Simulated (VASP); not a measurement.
Given:

```xyz
4
Lattice="0.0000 3.0407 3.0407 3.0407 0.0000 3.0407 3.0407 3.0407 0.0000" Properties=species:S:1:pos:R:3 pbc="T T T"
Cu     3.0407     3.0407     3.0407
Cu     4.5610     4.5610     4.5610
Cu     1.5203     1.5203     1.5203
Sn     0.0000     0.0000     0.0000
```

Method: r2SCAN meta-GGA, VASP's PBE PAW potentials (set 64) (plane waves; VASP). Run with 400 eV cut-off, 10×10×10 Γ-centred mesh, tetrahedra with Blöchl corrections, potentials Cu Sn_d.

The job: Cu3Sn (space group Fm-3m), 4 atoms, r2SCAN, static run, 400 eV, 10×10×10 Γ-centred mesh, followed in the same run by bands along high-symmetry lines (six segments of 10 k-points each). Roughly how much core time does it take on a busy server core?

About 5 core-minutes (one run on a shared machine, a rough figure). It had 47 irreducible k-points, 28 bands, up to 1034 plane waves and 24 electronic steps.

The structure comes from a computed database's Cu3Sn entry (Fm-3m); how it stands against other phases isn't given here. It was relaxed first.
